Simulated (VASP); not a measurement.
Calculation: exact exchange on PBE orbitals, VASP's PBE PAW potentials (set 64) (plane waves; VASP).

VASP ran on this input.

### POSCAR
```
NaF
1
    0.0000000000     2.2515430000     2.2515430000
    2.2515430000     0.0000000000     2.2515430000
    2.2515430000     2.2515430000     0.0000000000
Na F
1 1
Direct
  0.0000000000   0.0000000000   0.0000000000
  0.5000000000   0.5000000000   0.5000000000
```

File KPOINTS:
```
Automatic mesh
0
Gamma
4 4 4
0 0 0
```

INCAR:
```
AEXX=1.0
AGGAC=0.0
ALDAC=0.0
ALGO=Eigenval
EDIFF=1E-8
ENCUT=500
GGA=PE
ISMEAR=0
ISYM=3
LASPH=T
LCHARG=F
LHFCALC=T
LREAL=F
LWAVE=F
NELM=1
PREC=Normal
PRECFOCK=Normal
SIGMA=0.01
SYSTEM=NaF
```

POTCAR, in this order: Na_sv_GW F_GW_new (PBE.64 set). Program: vasp_std. Read from the step before: WAVECAR.

Output of the run:

**OSZICAR**
```
       N       E                     dE             d eps       ncg     rms          rms(c)
EIG:   1    -0.187166842108E+02   -0.18717E+02    0.00000E+00     0   0.000E+00
   1 F= -.18716684E+02 E0= -.18716684E+02  d E =-.658876E-22
```

File OUTCAR:
```
------------------------ aborting loop because EDIFF is reached ----------------------------------------
  volume of cell :       22.83
      direct lattice vectors                 reciprocal lattice vectors
     0.000000000  2.251543000  2.251543000    -0.222069932  0.222069932  0.222069932
     2.251543000  0.000000000  2.251543000     0.222069932 -0.222069932  0.222069932
     2.251543000  2.251543000  0.000000000     0.222069932  0.222069932 -0.222069932
  FREE ENERGIE OF THE ION-ELECTRON SYSTEM (eV)
  ---------------------------------------------------
  free  energy   TOTEN  =       -18.7166842108 eV

  energy  without entropy=      -18.7166842108  energy(sigma->0) =      -18.71668421

  exchange ACFDT corr.  =         0.00000000  see jH, gK, PRB 81, 115126
```
(Selected blocks of OUTCAR.)

**OUTCAR**
```
 val. band max:       -9.2790411584   @ k =   0.0000   0.0000   0.0000

 cond. band min:       9.9850184377   @ k =   0.0000   0.0000   0.0000


 Fermi energy:        -1.2944529107

 k-point     1 :       0.0000    0.0000    0.0000
  band No.  band energies     occupation
      1     -68.0621      2.00000
      2     -34.8099      2.00000
      3     -33.1446      2.00000
      4     -33.1446      2.00000
      5     -33.1446      2.00000
      6      -9.2795      2.00000
      7      -9.2790      2.00000
      8      -9.2790      2.00000
      9       9.9850      0.00000
     10      23.4208      0.00000
     11      23.4208      0.00000
     12      23.4208      0.00000

 k-point     2 :       0.2500    0.0000    0.0000
  band No.  band energies     occupation
      1     -68.0541      2.00000
      2     -34.8867      2.00000
      3     -33.1479      2.00000
      4     -33.1479      2.00000
      5     -32.9600      2.00000
      6     -10.2517      2.00000
      7      -9.4728      2.00000
      8      -9.4724      2.00000
      9      12.0509      0.00000
     10      19.4036      0.00000
     11      24.5915      0.00000
     12      24.5915      0.00000

 k-point     3 :       0.5000    0.0000    0.0000
  band No.  band energies     occupation
      1     -68.0462      2.00000
      2     -35.0429      2.00000
      3     -33.1513      2.00000
      4     -33.1513      2.00000
      5     -32.6924      2.00000
      6     -11.1869      2.00000
      7      -9.6614      2.00000
      8      -9.6611      2.00000
      9      14.7137      0.00000
     10      17.3066      0.00000
     11      25.4391      0.00000
     12      25.4391      0.00000

 k-point     4 :       0.2500    0.2500    0.0000
  band No.  band energies     occupation
      1     -68.0515      2.00000
      2     -34.7508      2.00000
      3     -33.1745      2.00000
      4     -33.1745      2.00000
      5     -33.0635      2.00000
      6     -10.2962      2.00000
...
```

The total energy is the Hartree–Fock energy evaluated once on PBE orbitals; it contains no correlation energy.

The compound is NaF in the rock salt structure. This cell is one point of a volume scan, at 0.92 of the reference volume. The k-mesh is coarse (spacing up to 0.60 per Å, 2π included), so the numbers may not be converged in it.
